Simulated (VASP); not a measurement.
A (110) film of CdTe (zinc blende) is held to a substrate: both in-plane axes are strained alike, while the normal axis and the ions relax (no surfaces; a periodic cell). The unstrained cell:

```
CELL_PARAMETERS angstrom
      6.48000     0.00000     0.00000
      0.00000     4.58205     0.00000
      0.00000     0.00000     4.58205
ATOMIC_POSITIONS crystal
  Cd 0.00000 0.00000 0.00000
  Cd 0.50000 0.50000 0.50000
  Te 0.25000 0.00000 0.50000
  Te 0.75000 0.50000 0.00000
```

Level of theory: PBEsol GGA, VASP's PBE PAW potentials (set 64) (plane waves; VASP). The films relaxed at 500 eV, and energies and bands are at 400 eV on a 4×5×5 Γ-centred mesh. The normal strain counts from the row without strain; gaps come from mesh and path in this cell's own zone, into which the crystal's zone is folded, and 0.00 means none. mBJ runs use the same cells.

Unless said otherwise, spin-orbit coupling is left out, though it shifts the bands of the heavy elements here.

```tsv
in-plane strain (%)	strain along the normal (%)	E over the lowest row (meV/atom)	gap, PBEsol (eV)	gap, mBJ (eV)	gap, mBJ with SOC (eV)
-3	…	…	…	…	…
-2	+2.09	7.0	0.59	1.75	1.51
-1	+1.07	2.1	0.61	1.78	1.53
+0	+0.00	0.0	0.64	1.80	1.54
+1	-0.84	0.7	0.57	1.74	1.49
+2	-1.72	4.3	0.47	1.64	1.42
+3	…	…	…	…	…
```

Fill in the missing entries.

- -3, strain along the normal (%): +3.12
- -3, E over the lowest row (meV/atom): 14.6
- -3, gap, PBEsol (eV): 0.56
- -3, gap, mBJ (eV): 1.70
- -3, gap, mBJ with SOC (eV): 1.48
- +3, strain along the normal (%): -2.56
- +3, E over the lowest row (meV/atom): 10.6
- +3, gap, PBEsol (eV): 0.37
- +3, gap, mBJ (eV): 1.53
- +3, gap, mBJ with SOC (eV): 1.34

Runs of the series that failed, ran out of time, didn't relax or are held back are left out.

The compound is CdTe in the zinc blende structure. The cell was not relaxed at this level.
